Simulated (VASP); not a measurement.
Write the native input for VASP 6.6.1 that does the following.

* Task: single point
* Functional: PBE
* Potentials or basis: VASP PAW PBE potentials, release 64 (P, Te, Pb_d)
* Cutoff: 520 eV
* k mesh: 4 × 4 × 2
* Occupations: fermi-dirac, width 0.05 eV
* Spin: no spin polarisation
* Dipole correction: no
* Further INCAR settings: ALGO = Normal; EDIFF = 1e-06; NBANDS = 34

The structure of TePPb lies in POSCAR:

```
TePPb
1.0
    0.0000000000      4.1907310000      0.0000001200
    4.1907310000      0.0000000000      0.0000001200
    2.0953657500      2.0953657500     -8.7013888800
P Te Pb
2 2 2
Direct
    0.4999350141      0.0105540446      0.0033592409
   -0.0065569684      0.4909939362      0.0022008048
    0.3097744406      0.3061891473      0.3824275779
    0.6877271087      0.6915839538      0.6209764027
    0.1157461241      0.1167523924      0.7683733160
    0.8867821390      0.8843878073      0.2286992617
```

The cell was built by a generator and needn't be a form met in nature.

One way to write it, as run:

INCAR

```
ALGO = Normal ; EDIFF = 1E-6
ENCUT = 520 ; GGA = PE
ISIF = 2 ; ISMEAR = -1
LASPH = T ; LCHARG = F
LREAL = F ; LWAVE = F
NBANDS = 34 ; NELM = 60
PREC = Accurate ; SIGMA = 0.05
```

KPOINTS

```
k-points
0
Gamma
  4 4 2
```

Potentials or basis: VASP PAW PBE potentials, release 64 (P, Te, Pb_d).

Launch:

```bash
$ cat potpaw_PBE.64/P/POTCAR potpaw_PBE.64/Te/POTCAR potpaw_PBE.64/Pb_d/POTCAR > POTCAR
$ mpirun -np 1 vasp_std > vasp.out
```

It gave:

```
Pressure               : 3.4 GPa
Largest force          : 1.008 eV/Å
Band gap on the k mesh : none (metal or under the smearing width)
```

Caveat: the k mesh is coarse (spacing up to 0.39 Å⁻¹), so the values aren't converged; forces of over 1 eV/Å show positions far from the minimum, so gaps and moduli don't describe the material at rest.

Run time: 100 s on 1 thread of Intel(R) Xeon(R) Platinum 8488C (Sapphire Rapids), with other jobs on the host, peak memory 0.3 GiB.
